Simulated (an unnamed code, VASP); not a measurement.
# Cross-check of GeH (Ge wire along [110], 10 atoms a period, H-terminated) between VASP and the unnamed code

Wanted: the spread between two codes on one cell, functional and k mesh. The cell is taken from a series of runs on this material, whose earlier steps may have relaxed, scaled, displaced or heated it; both programs get it as it stands.

Calculated with the unnamed code; plane waves, with VASP 6.6.1 beside it; PBE.

## (1) Starting point

The cell holds 20 atoms: 10 H and 10 Ge. Cell: a = 15.801 Å, b = 15.457 Å, c = 4.151 Å, α = 90.0°, β = 90.0°, γ = 90.0°. Vacuum lies along a and b. The structure's axis is c.

## (2) VASP: single point, PBE

With cell and atoms fixed, the geometry can't cause a difference; cores, projectors, grids and the points listed under the comparison can.

Lines of VASP's logs that name or quote its potential files are left out.

File INCAR:

```
SYSTEM = GeH
PREC = Accurate
ENCUT = 410
EDIFF = 1E-06
NELM = 120
ISMEAR = -1
SIGMA = 0.05
LREAL = .FALSE.
ALGO = Normal
GGA = PE
NBANDS = 95
LORBIT = 11
LWAVE = .FALSE.
LCHARG = .FALSE.
ISIF = 2
LASPH = .TRUE.
GGA_COMPAT = .FALSE.
EFERMI = MIDGAP
KPAR = 4
```

File POSCAR:

```
GeH
1.0
   15.8010000000      0.0000000000      0.0000000000
    0.0000000000     15.4570000000      0.0000000000
    0.0000000000      0.0000000000      4.1511413540
H Ge
10 10
Direct
    0.3096390510      0.7770568370      0.0000000000
    0.3106259630      0.3540713250      0.0000000000
    0.6903820140      0.2229431630      0.0000000000
    0.2177855415      0.5653675190      0.2958466500
    0.7822355235      0.4346324810      0.2958466500
    0.4897118410      0.2237795940      0.5000000000
    0.5103092240      0.7762204060      0.5000000000
    0.2177855415      0.5653675190      0.7041533500
    0.7822355235      0.4346324810      0.7041533500
    0.6893951020      0.6459286750      0.0000000000
    0.3672933000      0.4364772420      0.0000000000
    0.6335145540      0.3051244100      0.0000000000
    0.7234017700      0.4343759350      0.0000000000
    0.4529943005      0.6943763930      0.5000000000
    0.4549163555      0.4345947190      0.5000000000
    0.5470267645      0.3056236070      0.5000000000
    0.5451047095      0.5654052810      0.5000000000
    0.2766192950      0.5656240650      0.0000000000
    0.3665065110      0.6948755900      0.0000000000
    0.6327277650      0.5635227580      0.0000000000
```

File KPOINTS:

```
Automatic mesh
0
Gamma
1 1 20
0 0 0
```

The projector-augmented-wave data sets are H and Ge_d (PBE family, release 64).

Launch:

```console
> mpirun -np 4 vasp_std
```

Numbers of over 12 decimals in the logs are rounded to 6 here.

Log:

```text
[banner, memory and clock lines left out]
running    4 mpi-ranks, on    1 nodes
 distrk:  each k-point on    1 cores,    4 groups
 distr:  one band on    1 cores,    1 groups

 POSCAR found type information on POSCAR H Ge
 POSCAR found :  2 types and      20 ions
|                                                                             |
|               ----> ADVICE to this user running VASP <----                  |
|                                                                             |
|     You have a (more or less) 'large supercell' and for larger cells it     |
|     might be more efficient to use real-space projection operators.         |
|     Therefore, try LREAL= Auto in the INCAR file.                           |
|     Mind: For very accurate calculation, you might also keep the            |
|     reciprocal projection scheme (i.e. LREAL=.FALSE.).                      |
|                                                                             |

 LDA part: xc-table for (Slater+PW92), standard interpolation
 POSCAR, INCAR and KPOINTS ok, starting setup
 FFT: planning ... GRIDC
 FFT: planning ... GRID_SOFT
 FFT: planning ... GRID
 WAVECAR not read
 entering main loop
       N       E                     dE             d eps       ncg     rms          rms(c)
DAV:   1     0.132161229715E+04    0.13216E+04   -0.66549E+04  2577   0.197E+03
DAV:   2     0.142367820797E+03   -0.11792E+04   -0.11345E+04  2650   0.485E+02
DAV:   3    -0.655932071464E+02   -0.20796E+03   -0.20621E+03  2870   0.190E+02
DAV:   4    -0.788730829589E+02   -0.13280E+02   -0.13224E+02  2468   0.569E+01
DAV:   5    -0.794456570644E+02   -0.57257E+00   -0.57241E+00  3004   0.115E+01    0.116E+01
DAV:   6    -0.774386835900E+02    0.20070E+01   -0.83776E-01  2548   0.832E+00    0.664E+00
DAV:   7    -0.765604826573E+02    0.87820E+00   -0.29929E+00  2460   0.861E+00    0.114E+00
DAV:   8    -0.765356293009E+02    0.24853E-01   -0.58566E-01  2516   0.721E+00    0.661E-01
DAV:   9    -0.765196528117E+02    0.15976E-01   -0.76774E-02  2572   0.583E+00    0.320E-01
DAV:  10    -0.765172156714E+02    0.24371E-02   -0.28536E-02  2836   0.179E+00    0.196E-01
DAV:  11    -0.765143425206E+02    0.28732E-02   -0.13014E-02  2508   0.155E+00    0.127E-01
DAV:  12    -0.765143167747E+02    0.25746E-04   -0.38334E-03  2517   0.116E+00    0.926E-02
DAV:  13    -0.765151427809E+02   -0.82601E-03   -0.26058E-03  2535   0.544E-01    0.533E-02
DAV:  14    -0.765159088825E+02   -0.76610E-03   -0.13583E-03  2320   0.637E-01    0.304E-02
[...]
DAV:  18    -0.765185865009E+02   -0.36200E-03   -0.70739E-05  2510   0.812E-02    0.715E-03
DAV:  19    -0.765187099990E+02   -0.12350E-03   -0.21129E-05  2540   0.467E-02    0.418E-03
DAV:  20    -0.765188270135E+02   -0.11701E-03   -0.13563E-05  2309   0.410E-02    0.136E-03
DAV:  21    -0.765188640285E+02   -0.37015E-04   -0.38052E-06  1948   0.234E-02    0.118E-03
DAV:  22    -0.765188858786E+02   -0.21850E-04   -0.23886E-06  1726   0.122E-02    0.827E-04
DAV:  23    -0.765188903197E+02   -0.44411E-05   -0.81647E-07  1644   0.125E-02    0.379E-04
DAV:  24    -0.765188919216E+02   -0.16019E-05   -0.47492E-07  1550   0.918E-03    0.302E-04
DAV:  25    -0.765188925366E+02   -0.61492E-06   -0.26254E-07  1548   0.546E-03
   1 F= -.76518893E+02 E0= -.76518893E+02  d E =-.273834E-08
```

From OUTCAR (step 2):

```text
ion  position               nearest neighbor table
   1  0.310  0.777  0.000-  19 1.56
   2  0.311  0.354  0.000-  11 1.56
   3  0.690  0.223  0.000-  12 1.56
   4  0.218  0.565  0.296-  18 1.54
   5  0.782  0.435  0.296-  13 1.54
   6  0.490  0.224  0.500-  16 1.56
   7  0.510  0.776  0.500-  14 1.56
   8  0.218  0.565  0.704-  18 1.54
   9  0.782  0.435  0.704-  13 1.54
  10  0.689  0.646  0.000-  20 1.56
  11  0.367  0.436  0.000-   2 1.56  18 2.46  15 2.50  15 2.50
  12  0.634  0.305  0.000-   3 1.56  13 2.45  16 2.49  16 2.49
  13  0.723  0.434  0.000-   5 1.54   9 1.54  12 2.45  20 2.46
  14  0.453  0.694  0.500-   7 1.56  17 2.47  19 2.49  19 2.49
  15  0.455  0.435  0.500-  16 2.47  17 2.47  11 2.50  11 2.50
  16  0.547  0.306  0.500-   6 1.56  15 2.47  12 2.49  12 2.49
  17  0.545  0.565  0.500-  14 2.47  15 2.47  20 2.50  20 2.50
  18  0.277  0.566  0.000-   4 1.54   8 1.54  19 2.45  11 2.46
  19  0.367  0.695  0.000-   1 1.56  18 2.45  14 2.49  14 2.49
  20  0.633  0.564  0.000-  10 1.56  13 2.46  17 2.50  17 2.50

  LATTYP: Found a simple orthorhombic cell.
 ALAT       =     4.1511413540
 B/A-ratio  =     3.7235542425
 C/A-ratio  =     3.8064230178

 Subroutine GETGRP returns: Found  4 space group operations
 (whereof  2 operations were pure point group operations)

The static configuration has the point symmetry C_1h.
 The point group associated with its full space group is C_2h.

 Found     11 irreducible k-points:

   k-points           NKPTS =     11   k-points in BZ     NKDIM =     11   number of bands    NBANDS=     95

   dimension x,y,z NGX =   108 NGY =  108 NGZ =   28
   dimension x,y,z NGXF=   216 NGYF=  216 NGZF=   56

   ENCUT  =  410.0 eV  30.13 Ry    5.49 a.u.  26.09 25.52  6.85*2*pi/ulx,y,z

   NELECT =     150.0000    total number of electrons

 k-points in reciprocal lattice and weights: Automatic mesh
   0.00000000  0.00000000  0.00000000       0.050
   0.00000000  0.00000000  0.05000000       0.100
   0.00000000  0.00000000  0.10000000       0.100
   0.00000000  0.00000000  0.15000000       0.100
   0.00000000  0.00000000  0.20000000       0.100
   0.00000000  0.00000000  0.25000000       0.100
   0.00000000  0.00000000  0.30000000       0.100
   0.00000000  0.00000000  0.35000000       0.100
   0.00000000  0.00000000  0.40000000       0.100
   0.00000000  0.00000000  0.45000000       0.100
   0.00000000  0.00000000  0.50000000       0.050

 average (electrostatic) potential at core
       1 -39.0652       2 -39.0430       3 -39.0652       4 -39.0907       5 -39.0907
       6 -39.0618       7 -39.0618       8 -39.0907       9 -39.0907      10 -39.0430
      11 -81.2445      12 -81.2468      13 -81.0582      14 -81.2646      15 -81.2761
      16 -81.2646      17 -81.2761      18 -81.0582      19 -81.2468      20 -81.2445

 E-fermi :  -2.0594

 k-point     1 :       0.0000    0.0000    0.0000
  band No.  band energies     occupation
    ...
     71      -3.8764      2.00000
     72      -3.8244      2.00000
     73      -3.6461      2.00000
     74      -3.3472      2.00000
     75      -2.9662      2.00000
     76      -1.1441      0.00000
     77      -1.0229      0.00000
     78      -1.0101      0.00000
     79      -0.9800      0.00000
     80       0.3882      0.00000
    ...

 k-point     2 :       0.0000    0.0000    0.0500
  band No.  band energies     occupation
    ...
     71      -3.9865      2.00000
     72      -3.8259      2.00000
     73      -3.5837      2.00000
     74      -3.4936      2.00000
     75      -3.1556      2.00000
     76      -0.9556      0.00000
     77      -0.8384      0.00000
     78      -0.8045      0.00000
     79      -0.7971      0.00000
     80       0.4114      0.00000
    ...

 k-point     3 :       0.0000    0.0000    0.1000
  band No.  band energies     occupation
    ...
     71      -4.0155      2.00000
     72      -3.8494      2.00000
     73      -3.8471      2.00000
     74      -3.5544      2.00000
     75      -3.4766      2.00000
     76      -0.5267      0.00000
     77      -0.3822      0.00000
     78      -0.3583      0.00000
     79      -0.3174      0.00000
     80       0.4663      0.00000
    ...

  Total       -1.2731993     -1.2895919     -1.2063171     -0.0325712      0.0000000      0.0000000
  in kB       -2.0120079     -2.0379127     -1.9063154     -0.0514715      0.0000000      0.0000000
  external PRESSURE =      -1.9854120 kB  Pullay stress =       0.0000000 kB

  energy-cutoff  :      410.00
  volume of cell :     1013.86
      direct lattice vectors                 reciprocal lattice vectors
    15.801000000  0.000000000  0.000000000     0.063287134  0.000000000  0.000000000
     0.000000000 15.457000000  0.000000000     0.000000000  0.064695607  0.000000000
     0.000000000  0.000000000  4.151141354     0.000000000  0.000000000  0.240897603

 POSITION                                       TOTAL-FORCE (eV/Angst)
 -----------------------------------------------------------------------------------
      4.89261     12.01097      0.00000         0.011953     -0.021819     -0.000000
      4.90820      5.47288      0.00000         0.012909      0.021271     -0.000000
     10.90873      3.44603      0.00000        -0.011953      0.021819     -0.000000
      3.44123      8.73889      1.22810         0.021651     -0.000646     -0.030539
     12.36010      6.71811      1.22810        -0.021651      0.000646     -0.030539
      7.73794      3.45896      2.07557         0.015607      0.019270     -0.000000
      8.06340     11.99804      2.07557        -0.015607     -0.019270     -0.000000
      3.44123      8.73889      2.92304         0.021651     -0.000646      0.030539
     12.36010      6.71811      2.92304        -0.021651      0.000646      0.030539
     10.89313      9.98412      0.00000        -0.012909     -0.021271     -0.000000
      5.80360      6.74663      0.00000        -0.018458     -0.011613     -0.000000
     10.01016      4.71631      0.00000         0.016990     -0.012753     -0.000000
     11.43047      6.71415      0.00000         0.027219     -0.005181     -0.000000
      7.15776     10.73298      2.07557         0.017070      0.017064     -0.000000
      7.18813      6.71753      2.07557         0.006656     -0.004151     -0.000000
      8.64357      4.72402      2.07557        -0.017070     -0.017064     -0.000000
      8.61320      8.73947      2.07557        -0.006656      0.004151     -0.000000
      4.37086      8.74285      0.00000        -0.027219      0.005181     -0.000000
      5.79117     10.74069      0.00000        -0.016990      0.012753     -0.000000
      9.99773      8.71037      0.00000         0.018458      0.011613     -0.000000
 -----------------------------------------------------------------------------------
    total drift:                               -0.000012     -0.000003      0.000000

  FREE ENERGIE OF THE ION-ELECTRON SYSTEM (eV)
  ---------------------------------------------------
  free  energy   TOTEN  =       -76.5188925366 eV

  energy  without entropy=      -76.5188925338  energy(sigma->0) =      -76.51889254

 total charge
# of ion       s       p       d       tot
------------------------------------------
    1        0.535   0.012   0.000   0.547
    2        0.535   0.012   0.000   0.547
    3        0.535   0.012   0.000   0.547
    4        0.544   0.015   0.000   0.558
    5        0.544   0.015   0.000   0.558
    6        0.536   0.012   0.000   0.548
    7        0.536   0.012   0.000   0.548
    8        0.544   0.015   0.000   0.558
    9        0.544   0.015   0.000   0.558
   10        0.535   0.012   0.000   0.547
   11        1.102   1.301  10.029  12.432
   12        1.097   1.315  10.029  12.441
   13        1.093   1.403  10.048  12.543
   14        1.101   1.303  10.030  12.434
   15        1.115   1.246  10.015  12.375
   16        1.101   1.303  10.030  12.434
   17        1.115   1.246  10.015  12.375
   18        1.093   1.403  10.048  12.543
   19        1.097   1.315  10.029  12.441
   20        1.102   1.301  10.029  12.432
--------------------------------------------------
tot         16.401  13.265 100.302 129.968

[... 3 further parts left out ...]
```

## (3) the unnamed code: single point, PBE

The unnamed code runs on its default PAW (the set named soft_2) files.

The same cell, functional, mesh and smearing now go to the unnamed code, which takes its cutoff from its data sets.

File input.yaml:

```yaml
crystal:
  lattice:
    - [15.801, 0.0, 0.0]
    - [0.0, 15.457, 0.0]
    - [0.0, 0.0, 4.151141354]
  atoms:
    - { symbol: H, position: [0.309639051, 0.777056837, 0.0] }
    - { symbol: H, position: [0.310625963, 0.354071325, 0.0] }
    - { symbol: Ge, position: [0.3672933, 0.436477242, 0.0] }
    - { symbol: Ge, position: [0.633514554, 0.30512441, 0.0] }
    - { symbol: H, position: [0.690382014, 0.222943163, 0.0] }
    - { symbol: Ge, position: [0.72340177, 0.434375935, 0.0] }
    - { symbol: H, position: [0.217785541, 0.565367519, 0.29584665] }
    - { symbol: H, position: [0.782235523, 0.434632481, 0.29584665] }
    - { symbol: Ge, position: [0.4529943, 0.694376393, 0.5] }
    - { symbol: Ge, position: [0.454916355, 0.434594719, 0.5] }
    - { symbol: H, position: [0.489711841, 0.223779594, 0.5] }
    - { symbol: H, position: [0.510309224, 0.776220406, 0.5] }
    - { symbol: Ge, position: [0.547026764, 0.305623607, 0.5] }
    - { symbol: Ge, position: [0.545104709, 0.565405281, 0.5] }
    - { symbol: H, position: [0.217785541, 0.565367519, 0.70415335] }
    - { symbol: H, position: [0.782235523, 0.434632481, 0.70415335] }
    - { symbol: Ge, position: [0.276619295, 0.565624065, 0.0] }
    - { symbol: Ge, position: [0.366506511, 0.69487559, 0.0] }
    - { symbol: Ge, position: [0.632727765, 0.563522758, 0.0] }
    - { symbol: H, position: [0.689395102, 0.645928675, 0.0] }
kpoints:
  mp_grid: { grid: [1, 1, 20] }
  band_path: { path: ["Γ", Z], npoints: 90 }
scf:
  occupations: { method: fermi_dirac, width: 0.05 }
hamiltonian:
  xc: pbe
output:
  dos: { e_range: [-5, 4] }
  write_potential: true
  write_density: true
  volumetric_format: npy
```

Launch:

```console
> dft run input.yaml --threads 4 --pin off --max-ram 16384MiB --backend cpu --events-out ev --progress --plain --runs-dir out
```

Log:

```text
Engine: dft, aarch64-unknown-linux-gnu
Pseudopotentials: kind: paw
Pseudopotential: H, paw, valence charge 1, recommended cutoff 420 eV (normal), H.paw
Pseudopotential: Ge, paw, valence charge 14, recommended cutoff 420 eV (normal), Ge.paw
Functional definition: PBE
  parameter kappa = 0.804
  parameter beta = 0.066725
  exchange = pbe_x(kappa = kappa, mu = beta*pi^2/3)
  correlation = pbe_c(beta = beta)
Crystal: 20 atoms, lattice volume = 1013.858 Å³
Basis set: ecut = 420 eV, 19771 PW (Γ)
Bands: 95, of which v1, the nominal top of the filled ones, is band 75 counted from 1 (74 counted from 0)
Symmetry: 4 space group operations
Space group: P2/m (ITA 10), of the structure as read, at distance tolerance 1.0e-4 Å
k-points: 11 of 20
Non-local potential: H, projectors of the file, l = 0: 2, l = 1: 1
Non-local potential: Ge, projectors of the file, l = 0: 2, l = 1: 2, l = 2: 3, l = 3: 1
PAW form: soft (Blöchl's): semilocal exchange-correlation on the pseudo side does not see the compensation charge
PAW one-centre angular grid: H, 110 points (default); XC on 64 Gauss nodes
PAW one-centre angular grid: Ge, 590 points (default); XC on 64 Gauss nodes
Initial density: superposition of atomic densities (neutral atoms: chi_scale 0, normalization atom), corrected by the library's trained network
Initial wavefunctions: pseudopotential atomic-orbital guess
Functional: x = pbe(κ = 0.804, μ = 0.219515), c = pbe(β = 0.066725)
SCF iter   1: F=—  HF=-43106.030739 eV  |F-HF|=—  |Δ(HF+E_count)|=         —  Δρ=1.32e-3  dr2=2.77e-2  ethr=1.77e-3  ⟨swp⟩=6.7  Hψ=4289  notcnv=0  defer=16
preconditioner: auto → Resta (q_TF=auto, 1.984 Å⁻¹)  ε∞=1.4  [insulator: Δε(μ)=1.811 eV  Ē_g=21.691 eV  σ=0.050 eV  W_gap=1.00  n_scr=142 (ndim 8)  ℏωp=14.3 eV  f_vac=0.665  D(μ)=0.00/eV (n_scr^D=0)  ε∞_Penn≈1.4  vacuum switching on, ρ_ref=3.4e-2 e/Å³]
SCF iter   2: F=—  HF=-43106.032188 eV  |F-HF|=—  |Δ(HF+E_count)|=   1.45e-3  Δρ=5.57e-4  dr2=5.48e-3  ethr=1.85e-5  ⟨swp⟩=2.0  Hψ=2114  notcnv=0  defer=138
SCF iter   3: F=—  HF=-43106.034030 eV  |F-HF|=—  |Δ(HF+E_count)|=   1.84e-3  Δρ=2.60e-4  dr2=1.43e-3  ethr=3.65e-6  ⟨swp⟩=2.0  Hψ=1730  notcnv=0  defer=138
SCF iter   4: F=—  HF=-43106.034779 eV  |F-HF|=—  |Δ(HF+E_count)|=   7.49e-4  Δρ=9.01e-5  dr2=1.87e-4  ethr=9.55e-7  ⟨swp⟩=2.0  Hψ=1118  notcnv=0  defer=138
SCF iter   5: F=—  HF=-43106.034798 eV  |F-HF|=—  |Δ(HF+E_count)|=   1.90e-5  Δρ=4.12e-5  dr2=4.44e-5  ethr=1.25e-7  ⟨swp⟩=2.0  Hψ=1730  notcnv=0  defer=138
SCF iter   6: F=—  HF=-43106.035016 eV  |F-HF|=—  |Δ(HF+E_count)|=   2.18e-4  Δρ=1.36e-5  dr2=3.40e-6  ethr=2.96e-8  ⟨swp⟩=2.0  Hψ=1105  notcnv=0  defer=139
SCF iter   7: F=—  HF=-43106.035018 eV  |F-HF|=—  |Δ(HF+E_count)|=   1.78e-6  Δρ=5.10e-6  dr2=5.31e-7  ethr=2.26e-9  ⟨swp⟩=2.0  Hψ=1180  notcnv=0  defer=139
SCF iter   8: F=-43106.035018 eV  HF=-43106.035018 eV  |F-HF|=3.37e-8  |Δ(HF+E_count)|=   2.96e-7  Δρ=1.65e-6  dr2=3.64e-8  ethr=6.67e-11  ⟨swp⟩=11.8  Hψ=3838  notcnv=0
SCF 1 converged in 8 iterations: F = -43106.035018 eV  dr2 = 3.64e-8
  greatest PAW one-centre occupation: 0.998 electrons in one spin orbital (limit 2), on the Ge atom at site 16 (counted from 0), in its partial waves of l = 2
NSCF: frozen V_eff on 91 k-points
WARN: The output density's exchange-correlation potential varies sharply where the density is thin. Do not read a vacuum level from v_tot or v_xc, or from such a field of the output density. On a cell that repeats whose density bears no net charge and no dipole along the vacuum's axis use v_es (v_loc + v_h of the components); under efield.dipole_correction with no amplitude use v_es + v_field, which holds any externa [...]
SCF converged after 8 iterations
Free energy (F): -43106.035018 eV
Harris-Foulkes:  -43106.035018 eV  (|F-HF|=3.37e-8)
Internal energy: -43106.035018 eV  (E = F + TS)
E sigma→0 (E₀):  -43106.035018 eV
Fermi energy:    -1.237709 eV
--- Per-component energies (eV) ---
  E_band       = -2908.302190
  E_kinetic    = 1240.613861
  E_local      = -80162.231868  (includes V_loc(G=0)·N_el)
  E_nonlocal   = 4207.539984
  E_hartree    = 37854.600609
  E_xc         = -838.714411
  E_vxc        = -752.880014  (∫ρ·V_xc dr)
  E_paw        = -20211.962296  (= ΣΔE_a)
  E_vpaw       = -3150.558926  (= ΣTr[D̂ρ^β])
  E_aug_tail   = -0.009627  (compensation charges beyond the density's cutoff)
  E_ewald      = 14804.128729
  E_smearing   = -0.000000  (= −TS)
  E_closure    = 0.000000  (closes the sum)
  Σ components = -43106.035018   (vs F -43106.035018, Δ=0.00e0)
--- Band table (eV; the first three rows and the last of 11) ---
  k-point 0: bands = [... 71 lower, -3.0005, -2.8232, -2.5229, -2.1426, -0.3239, -0.2031, -0.1897, -0.1597, ... 16 higher]
  k-point 1: bands = [... 71 lower, -3.0018, -2.7607, -2.6696, -2.3323, -0.1353, -0.0180, 0.0157, 0.0231, ... 16 higher]
  k-point 2: bands = [... 71 lower, -3.0253, -3.0233, -2.7313, -2.6535, 0.2934, 0.4382, 0.4621, 0.5027, ... 16 higher]
  k-point 10: bands = [... 71 lower, -3.6726, -3.4822, -3.4384, -3.4035, 0.6167, 0.7481, 1.0545, 1.1488, ... 16 higher]
```

Run time: 2.1 min. Hardware: 4 threads of Arm Neoverse V1, shared host; peak memory 4.7 GiB.

The column dr2 measures how far the density is from self-consistency, as an energy; F and HF (Harris–Foulkes) agree once it is small.

## (4) Side by side

Known differences besides the potentials themselves: the cutoff is 420 eV in the unnamed code and 410 eV in VASP. Total energies have different zeros and are not compared.

Compared:

| quantity | unnamed code | VASP | difference |
| --- | --- | --- | --- |
| gap on the k mesh (eV) | 1.819 | 1.822 | -0.003 |

A gap on the mesh is an upper bound, since the band edges may lie between its points.

## (5) Outcome

```yaml
difference_in_gap_on_the_k_mesh_single_point_pbe: -0.0034 eV
```

The difference in gap on the k mesh is -0.0034 eV (single point, PBE), within the 0.08 eV picked in this series as the mark of a large difference. VASP runs on this material, other cells and data sets included, that failed, so that no pair exists: relaxation of the atoms, PBE (timeout). How closely two codes agree says nothing of how well the functional describes the real material.

[Lines on the potential files, build, host, timing and source positions are cut from VASP's logs without a mark.]

[Logs are printed without paths, hosts, clocks, repeated set-up lines and the standing remarks that a program may print on its own settings, such as how far it seeks lower states.]

[Hosts, paths, dates, database ids (printed as entryN), source tags and the programs' standing remarks are cut or masked in the printed files.]

[VASP runs that did not converge can be left out without a line of their own.]
